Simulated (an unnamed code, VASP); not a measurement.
**Cross-check of PdPt2 (Pt-Pd-Pt stack, (100) layers) between VASP and the unnamed code**

Wanted: the spread between two codes on one cell, functional and k mesh. Of the first pair: The structure shown is the start of the unnamed-code relaxation below; VASP solves that cell, so the two are compared at the walk's first step.

Main program and level: unnamed code; plane waves, with VASP 6.6.1 beside it; PBE.

### 1. Set-up

The cell holds 3 atoms: 2 Pt and 1 Pd. Cell: a = 2.666 Å, b = 2.666 Å, c = 31.580 Å, α = 90.0°, β = 90.0°, γ = 90.0°. It derives from PdPt2. Vacuum lies along c.

### 2. The unnamed code: relaxation, PBE

The unnamed code runs on its PAW soft_1 files.

The two programs are compared at the cell with which this relaxation starts, whose forces are those of its first step.

Input file input.yaml:

```yaml
crystal:
  lattice:
    - [2.6655786947, 0.0, 0.0]
    - [0.0, 2.6655786947, 0.0]
    - [0.0, 0.0, 31.5799999848]
  atoms:
    - { symbol: Pt, position: [0.0, 0.0, 0.170057337] }
    - { symbol: Pd, position: [0.5, 0.5, 0.2357504751] }
    - { symbol: Pt, position: [0.0, 0.0, 0.3014436132] }
  periodic: [true, true, false]
kpoints:
  mp_grid: { grid: [12, 12, 1] }
hamiltonian:
  xc: pbe
  pseudopotentials: { kind: paw, paw: { folder: soft_1 } }
scf:
  occupations: { method: methfessel_paxton, width: 0.2 }
output:
  forces: true
  stress: true
  eigenvalues: true
relax:
  adjacent_minimum: "off"
  f_tol: 0.001
  max_steps: 60
  cell: { stress_2d_tol: 0.002 }
```

Launch:

```sh
$ dft run input.yaml --threads 4 --pin off --max-ram 12288MiB --backend cpu --events-out ev --progress --plain --runs-dir out
```

Numbers of over 12 decimals in the logs are rounded to 6 here.

Log:

```text
Engine: dft, aarch64-unknown-linux-gnu
Pseudopotentials: kind: paw
Pseudopotential: Pt, paw, valence charge 18, recommended cutoff 420 eV (normal), soft_1/Pt.paw
Pseudopotential: Pd, paw, valence charge 18, recommended cutoff 420 eV (normal), soft_1/Pd.paw
Functional definition: PBE
  parameter kappa = 0.804
  parameter beta = 0.066725
  exchange = pbe_x(kappa = kappa, mu = beta*pi^2/3)
  correlation = pbe_c(beta = beta)
Crystal: 3 atoms, lattice volume = 224.386 Å³
Basis set: ecut = 420 eV, 4389 PW (Γ), exchange–correlation on 36×36×432 points (8 copies of the dense FFT grid, shifted against one another)
Bands: 33, of which v1, the nominal top of the filled ones, is band 27 counted from 1 (26 counted from 0)
Symmetry: 16 space group operations
Space group: P4/mmm (ITA 123), of the structure as read, at distance tolerance 6.1e-5 Å
k-points: 28 of 144
Non-local potential: Pt, projectors of the file, l = 0: 3, l = 1: 2, l = 2: 2, l = 3: 1
Non-local potential: Pd, projectors of the file, l = 0: 2, l = 1: 2, l = 2: 2, l = 3: 1
PAW form: soft (Blöchl's): semilocal exchange-correlation on the pseudo side does not see the compensation charge
PAW one-centre angular grid: Pt, 590 points (default); XC on 64 Gauss nodes
PAW one-centre angular grid: Pd, 590 points (default); XC on 64 Gauss nodes
Initial density: superposition of atomic densities (neutral atoms: chi_scale 0, normalization atom)
Initial wavefunctions: pseudopotential atomic-orbital guess
Functional: x = pbe(κ = 0.804, μ = 0.219515), c = pbe(β = 0.066725)
SCF iter   1: F=—  HF=-32024.590565 eV  |F-HF|=—  |Δ(HF+E_count)|=         —  Δρ=9.78e-2  dr2=5.14e1  ethr=3.10e-3  ⟨swp⟩=13.7  Hψ=6659  notcnv=0
preconditioner: auto → LDOS  [metal: Δε(μ)=0.011 eV  Ē_g=7.106 eV  σ=0.200 eV  W_gap=0.05  n_scr=20 (ndim 8)  ℏωp=13.6 eV  f_vac=0.744  D(μ)=6.14/eV (n_scr^D=22)  β→1.0]
SCF iter   2: F=—  HF=-32021.894889 eV  |F-HF|=—  |Δ(HF+E_count)|=    2.70e0  S|Δr|=    0.00e0  Δρ=4.85e-2  dr2=1.06e1  ethr=3.10e-3  ⟨swp⟩=3.6  Hψ=2679  notcnv=0  defer=18
SCF iter   3: F=—  HF=-32021.321974 eV  |F-HF|=—  |Δ(HF+E_count)|=   5.73e-1  S|Δr|=    0.00e0  Δρ=3.61e-2  dr2=4.21e0  ethr=3.10e-3  ⟨swp⟩=4.0  Hψ=2754  notcnv=0  defer=21
SCF iter   4: F=—  HF=-32020.783611 eV  |F-HF|=—  |Δ(HF+E_count)|=   5.38e-1  S|Δr|=    0.00e0  Δρ=7.33e-3  dr2=3.26e-1  ethr=3.10e-3  ⟨swp⟩=2.8  Hψ=1996  notcnv=0  defer=20
SCF iter   5: F=—  HF=-32020.768350 eV  |F-HF|=—  |Δ(HF+E_count)|=   1.53e-2  S|Δr|=    0.00e0  Δρ=3.35e-3  dr2=1.34e-2  ethr=6.04e-4  ⟨swp⟩=2.7  Hψ=1804  notcnv=0  defer=19
SCF iter   6: F=—  HF=-32020.767325 eV  |F-HF|=—  |Δ(HF+E_count)|=   1.02e-3  S|Δr|=    0.00e0  Δρ=5.82e-4  dr2=5.28e-4  ethr=2.49e-5  ⟨swp⟩=4.1  Hψ=2191  notcnv=0  defer=19
SCF iter   7: F=—  HF=-32020.767568 eV  |F-HF|=—  |Δ(HF+E_count)|=   2.42e-4  S|Δr|=    0.00e0  Δρ=1.77e-4  dr2=2.99e-5  ethr=9.77e-7  ⟨swp⟩=3.2  Hψ=2049  notcnv=0  defer=19
SCF iter   8: F=—  HF=-32020.767766 eV  |F-HF|=—  |Δ(HF+E_count)|=   1.98e-4  S|Δr|=    0.00e0  Δρ=5.03e-5  dr2=5.70e-6  ethr=5.54e-8  ⟨swp⟩=3.6  Hψ=2151  notcnv=0  defer=19
SCF iter   9: F=—  HF=-32020.767771 eV  |F-HF|=—  |Δ(HF+E_count)|=   5.34e-6  S|Δr|=    0.00e0  Δρ=1.86e-5  dr2=7.43e-7  ethr=1.06e-8  ⟨swp⟩=3.2  Hψ=1949  notcnv=0  defer=19
iter 10 did not close the SCF: its close was put off until two iterations running show no level that it waits for move by more than its bar (scf_convergence_deferred on its scf_iter line)
SCF iter  10: F=-32020.767771 eV  HF=-32020.767771 eV  |F-HF|=1.44e-8  |Δ(HF+E_count)|=   1.21e-7  S|Δr|=    0.00e0  Δρ=4.08e-6  dr2=6.10e-8  ethr=1.85e-10  ⟨swp⟩=22.2  Hψ=7071  notcnv=0
iter 11 did not close the SCF: its close was put off until two iterations running show no level that it waits for move by more than its bar (scf_convergence_deferred on its scf_iter line)
SCF iter  11: F=-32020.767771 eV  HF=-32020.767771 eV  |F-HF|=1.09e-8  |Δ(HF+E_count)|=   1.79e-8  S|Δr|=    0.00e0  Δρ=1.53e-6  dr2=6.30e-9  ethr=1.13e-10  ⟨swp⟩=5.9  Hψ=4010  notcnv=0
SCF iter  12: F=-32020.767771 eV  HF=-32020.767771 eV  |F-HF|=3.14e-9  |Δ(HF+E_count)|=   1.17e-8  S|Δr|=    0.00e0  Δρ=4.23e-7  dr2=3.94e-10  ethr=1.17e-11  ⟨swp⟩=5.6  Hψ=3911  notcnv=0
SCF 1 converged in 12 iterations: F = -32020.767771 eV  dr2 = 3.94e-10
  greatest PAW one-centre occupation: 1.000 electrons in one spin orbital (limit 2), on the Pt atom at site 2 (counted from 0), in its partial waves of l = 0
relax step   1: F+E_penalty+E_count = -32020.76777116 eV  Δ(F+E_penalty+E_count) = +0.000e0 eV  max|allowed force component| = 2.755e-2 eV/Å  Δτ_max = 0.0000 Å  P = +0.347 N/m  Ω = 224.386 Å³  fix = [c, alpha, beta]  reactions: c +0.000 N/m  (12 SCF iters, dr2 threshold 1.00e-7 eV, accepted)
[...]
relax step   6: F+E_penalty+E_count = -32020.76844373 eV  Δ(F+E_penalty+E_count) = -5.776e-7 eV  max|allowed force component| = 2.409e-6 eV/Å  Δτ_max = 0.0000 Å  P = +0.000 N/m  Ω = 225.422 Å³  energy of the carried Pulay correction = +5.637e-7 eV  fix = [c, alpha, beta]  reactions: c +0.000 N/m  (7 SCF iters, dr2 threshold 1.10e-11 eV, accepted)
[...]
relax step   7: F+E_penalty+E_count = -32020.76844292 eV  Δ(F+E_penalty+E_count) = +8.156e-7 eV  max|allowed force component| = 2.012e-6 eV/Å  Δτ_max = 0.0000 Å  P = +0.000 N/m  Ω = 225.422 Å³  fix = [c, alpha, beta]  reactions: c +0.000 N/m  stress off target by 2.31e-5 N/m on what of the cell is left free  SCF on the basis re-selected at this cell (its energy is not comparable with the rows above)  (12 SCF iters)
basis re-selected at this cell: Δ(F+E_penalty+E_count) = +8.156e-7 eV, ΔP = +0.000 N/m vs the last step (what re-selecting the basis moved, of the pressure what is left beyond the Pulay correction that the steps carried, after the strain that the cell walked since its last selection, with what the two solves' SCF thresholds leave and, on support functions, any second-order correction that the steps lacked; it is no m [...]
SCF converged after 12 iterations
Stability not checked: this state was not tested for a lower state beside it, because cold or Methfessel-Paxton smearing, or corrected tetrahedra, fill the levels in a way that the test cannot read (fill_not_monotonic; see scf.lower_state_search)
Free energy (F): -32020.768443 eV
Harris-Foulkes:  -32020.768443 eV  (|F-HF|=2.91e-11)
Internal energy: -32020.764763 eV  (E = F + TS)
E sigma→0 (E₀):  -32020.767523 eV
Entropy (-TS):   -0.003680 eV (-1.227 meV/atom)
Fermi energy:    -5.721187 eV
--- Per-component energies (eV) ---
  E_band       = -1875.232388
  E_kinetic    = 1640.869296
  E_local      = -222995.476905  (includes V_loc(G=0)·N_el)
  E_nonlocal   = 779.364402
  E_hartree    = 110238.766633
  E_xc         = -600.934091
  E_vxc        = -714.725902  (∫ρ·V_xc dr)
  E_paw        = -22779.057374  (= ΣΔE_a)
  E_vpaw       = -1062.798995  (= ΣTr[D̂ρ^β])
  E_aug_tail   = 0.002444  (compensation charges beyond the density's cutoff)
  E_ewald      = 101695.700832
  E_smearing   = -0.003680  (= −TS)
  E_closure    = 0.000000  (closes the sum)
  Σ components = -32020.768443   (vs F -32020.768443, Δ=0.00e0)
--- Forces (eV/Å), atoms counted from 1 ---
  atom   1  Pt     0.00000000     0.00000000    -0.00000201
  atom   2  Pd     0.00000000     0.00000000     0.00000000
  atom   3  Pt     0.00000000     0.00000000     0.00000201
  max |Σ_I F_I| component: 4.24e-22 eV/Å
--- 2D stress c σ (N/m, compression-positive) ---
        0.000023       0.000000       0.000000
        0.000000       0.000023       0.000000
        0.000000       0.000000       0.000000
  P = ½ c Tr σ = 0.0000 N/m
--- Band table (eV; the first three rows and the last of 28) ---
  k-point 0: bands = [... 23 lower, -6.4971, -6.4106, -5.8969, -5.5229, -5.5229, -5.4762, -5.3376, -4.0033, ... 2 higher]
  k-point 1: bands = [... 23 lower, -6.7402, -6.2499, -6.0845, -5.7401, -5.4846, -5.4051, -5.3192, -3.3029, ... 2 higher]
  k-point 2: bands = [... 23 lower, -7.0876, -6.6403, -6.1919, -6.0874, -5.7880, -5.4297, -4.5131, -2.1240, ... 2 higher]
  k-point 27: bands = [... 23 lower, -5.7932, -5.2260, -3.9750, -3.9743, -0.9167, -0.9167, 1.7954, 1.7954, ... 2 higher]
--- Relaxed structure (5 steps of the walk, 5 accepted, 2 SCFs on fresh bases) ---
  F+E_penalty+E_count = -32020.76844292 eV   max|allowed force component| = 2.012e-6 eV/Å   (the final SCF, on the basis selected at the relaxed cell)
  cell:  # Å, volume = 225.4225 Å³
    - [2.671730, 0, 0.0]
    - [0, 2.671730, 0.0]
    - [0.0, 0.0, 31.5799999848]
  atoms:
    - { symbol: Pt, position: [0, 0, 0.170421] }
    - { symbol: Pd, position: [0.5, 0.5, 0.2357504751] }
    - { symbol: Pt, position: [0, 0, 0.301080] }
```

It took 30 s on 4 threads of Arm Neoverse V1, shared host; peak memory 0.54 GiB.

### 3. VASP: single point, PBE, start cell, pair 1

The same cell, functional, mesh and smearing now go to VASP, with its own data sets.

Lines of VASP's logs that name or quote its potential files are left out.

Input file INCAR:

```
SYSTEM = PdPt2
PREC = Accurate
ENCUT = 400
EDIFF = 1E-06
NELM = 120
ISMEAR = 1
SIGMA = 0.2
LREAL = .FALSE.
ALGO = Normal
GGA = PE
NBANDS = 21
LASPH = .TRUE.
LORBIT = 11
LWAVE = .FALSE.
LCHARG = .FALSE.
ISIF = 2
LDIPOL = .TRUE.
IDIPOL = 3
DIPOL = 0.5 0.5 0.236
LVHAR = .TRUE.
GGA_COMPAT = .FALSE.
NELMDL = -8
KPAR = 2
```

Input file POSCAR:

```
PdPt2
1.0
    2.6655790000      0.0000000000      0.0000000000
    0.0000000000      2.6655790000      0.0000000000
    0.0000000000      0.0000000000     31.5800000000
Pt Pd
2 1
Direct
    0.9999998124      0.9999998124      0.1700573465
    0.9999998124      0.9999998124      0.3014436036
    0.4999998124      0.4999998124      0.2357504750
```

Input file KPOINTS:

```
Automatic mesh
0
Gamma
12 12 1
0 0 0
```

PAW data sets: Pt and Pd (PBE family, release 64).

Launch:

```sh
$ mpirun -np 2 vasp_std
```

Log:

```text
[banner, memory and clock lines left out]
running    2 mpi-ranks, on    1 nodes
 distrk:  each k-point on    1 cores,    2 groups
 distr:  one band on    1 cores,    1 groups

 POSCAR found type information on POSCAR PtPd
 POSCAR found :  2 types and       3 ions
 LDA part: xc-table for (Slater+PW92), standard interpolation
 POSCAR, INCAR and KPOINTS ok, starting setup
 FFT: planning ... GRIDC
 FFT: planning ... GRID_SOFT
 FFT: planning ... GRID
 WAVECAR not read
 entering main loop
       N       E                     dE             d eps       ncg     rms          rms(c)
DAV:   1     0.187993763749E+03    0.18799E+03   -0.10083E+04  1208   0.904E+02
DAV:   2    -0.647941119293E+01   -0.19447E+03   -0.18502E+03  1757   0.204E+02
DAV:   3    -0.167198140786E+02   -0.10240E+02   -0.97739E+01  1402   0.513E+01
DAV:   4    -0.169122484235E+02   -0.19243E+00   -0.18839E+00  1561   0.718E+00
DAV:   5    -0.169170336612E+02   -0.47852E-02   -0.47886E-02  1457   0.992E-01
DAV:   6    -0.169172465460E+02   -0.21288E-03   -0.21286E-03  1718   0.194E-01
DAV:   7    -0.169172515918E+02   -0.50458E-05   -0.50459E-05  1461   0.250E-02
DAV:   8    -0.169172517806E+02   -0.18879E-06   -0.18846E-06  1137   0.438E-03    0.154E+01
DAV:   9    -0.162873364398E+02    0.62992E+00   -0.43464E+00  1331   0.183E+01    0.981E+00
DAV:  10    -0.180339534334E+02   -0.17466E+01   -0.18085E+01  1236   0.418E+01    0.142E+01
DAV:  11    -0.166658703825E+02    0.13681E+01   -0.11327E+00  1244   0.133E+01    0.675E+00
DAV:  12    -0.158792231855E+02    0.78665E+00   -0.26125E+00  1266   0.194E+01    0.183E+00
DAV:  13    -0.158750991755E+02    0.41240E-02   -0.18946E-01  1298   0.442E+00    0.504E-01
DAV:  14    -0.158722636145E+02    0.28356E-02   -0.68180E-03  1423   0.874E-01    0.245E-01
[...]
DAV:  19    -0.158718275001E+02   -0.40011E-04   -0.77961E-06  1286   0.152E-02    0.659E-03
DAV:  20    -0.158718552429E+02   -0.27743E-04   -0.23905E-06  1062   0.722E-03    0.544E-03
DAV:  21    -0.158718725889E+02   -0.17346E-04   -0.55020E-07   883   0.310E-03    0.318E-03
DAV:  22    -0.158718914843E+02   -0.18895E-04   -0.25362E-06   948   0.143E-02    0.380E-03
DAV:  23    -0.158718949399E+02   -0.34556E-05   -0.68574E-07   866   0.964E-03    0.286E-04
DAV:  24    -0.158718975633E+02   -0.26235E-05   -0.72472E-08   816   0.115E-03    0.336E-04
DAV:  25    -0.158718993806E+02   -0.18172E-05   -0.51352E-08   791   0.595E-04    0.261E-04
DAV:  26    -0.158718997295E+02   -0.34897E-06   -0.13955E-08   833   0.859E-04
   1 F= -.15871900E+02 E0= -.15870655E+02  d E =-.373464E-02
```

(Part 1 of 2 ends here.)

[Lines on the potential files, build, host, timing and source positions are cut from VASP's logs without a mark.]

[Logs are printed without paths, hosts, clocks, repeated set-up lines and the standing remarks that a program may print on its own settings, such as how far it seeks lower states.]

[Hosts, paths, dates, database ids (printed as entryN), source tags and the programs' standing remarks are cut or masked in the printed files.]

[VASP runs that did not converge can be left out without a line of their own.]
